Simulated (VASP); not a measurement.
A convergence study with VASP on Ti$_{3}$Al (space group no. 194 when undisturbed): a few settings are varied, all else stays as given below, so the limit is that of these other settings. One atom is moved off its site, so that forces are finite.

```yaml
crystal:
  lattice:
    - [5.77644, 0.00000, 0.00000]
    - [-2.88822, 5.00254, 0.00000]
    - [0.00000, 0.00000, 4.65370]
  atoms:
    - { symbol: Ti, position: [0.82990, 0.65980, 0.25000] }
    - { symbol: Ti, position: [0.17010, 0.34020, 0.75000] }
    - { symbol: Ti, position: [0.17010, 0.82990, 0.75000] }
    - { symbol: Ti, position: [0.82990, 0.17010, 0.25000] }
    - { symbol: Ti, position: [0.34020, 0.17010, 0.25000] }
    - { symbol: Ti, position: [0.65980, 0.82990, 0.75000] }
    - { symbol: Al, position: [0.33333, 0.66667, 0.26074] }
    - { symbol: Al, position: [0.66667, 0.33333, 0.75000] }
```

These are LDA (Ceperley-Alder, Perdew-Zunger), VASP's LDA PAW potentials (set 64) (plane waves; VASP) values and carry that method's errors. The last row used: 300 eV cut-off, 7×7×7 Γ-centred mesh, Fermi-Dirac smearing of 0.10 eV, potentials Ti_sv Al.

| setting | E (eV/atom) | pressure (GPa) | largest force (eV/Å) | irreducible k-points |
|---|---|---|---|---|
| NBANDS = 39 | -7.7088 | -8.52 | 0.336 | 44 |
| NBANDS = 40 | … | … | 0.341 | 44 |
| NBANDS = 41 | -7.7073 | -8.29 | 0.341 | 44 |
| NBANDS = 42 | -7.7069 | -8.28 | 0.341 | 44 |
| NBANDS = 43 | -7.7068 | -8.28 | 0.341 | 44 |
| NBANDS = 45 | -7.7068 | -8.31 | 0.341 | 44 |
| NBANDS = 49 | -7.7068 | -8.29 | 0.341 | 44 |
| NBANDS = 55 | -7.7068 | -8.27 | 0.341 | 44 |
| NBANDS = 71 | -7.7068 | -8.26 | 0.341 | 44 |

**Question.** Complete the blanks.

**Answer.** 
- NBANDS = 40, E (eV/atom): -7.7081
- NBANDS = 40, pressure (GPa): -8.32

VASP warned of too few bands at NBANDS = 39; NBANDS = 40; NBANDS = 41; NBANDS = 42; NBANDS = 43.

Left out are rungs that failed or repeat a setting and relaxations that didn't move; long series are thinned to 24 rows.

The structure comes from a computed database's Ti3Al entry (space group no. 194); how it stands against other phases isn't given here. The cell was not relaxed at this level, it is distorted from the ideal structure.
